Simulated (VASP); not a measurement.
Input:

```xyz
2
Lattice="0.0000 2.2005 2.1675 2.1675 0.0000 2.1675 2.1675 2.2005 0.0000" Properties=species:S:1:pos:R:3 pbc="T T T"
Al     0.0000     0.0000     0.0000
N      1.0838     1.1003     1.0838
```

Method: PBE GGA, VASP's PBE PAW potentials (set 64) (plane waves; VASP). Run with 600 eV cut-off, 10×10×10 Γ-centred mesh, Gaussian smearing of 0.050 eV, potentials Al N.

Question: Give the stress tensor in GPa (positive for a compressed cell).

Answer: 
```
6.78  0.00  0.00
0.00  4.71  0.00
0.00  0.00  6.78
```
The pressure is its mean diagonal, 6.09 GPa.

The compound is AlN in the zinc blende structure, a metastable form; wurtzite is the usual one. This cell was strained or had an atom moved on purpose.
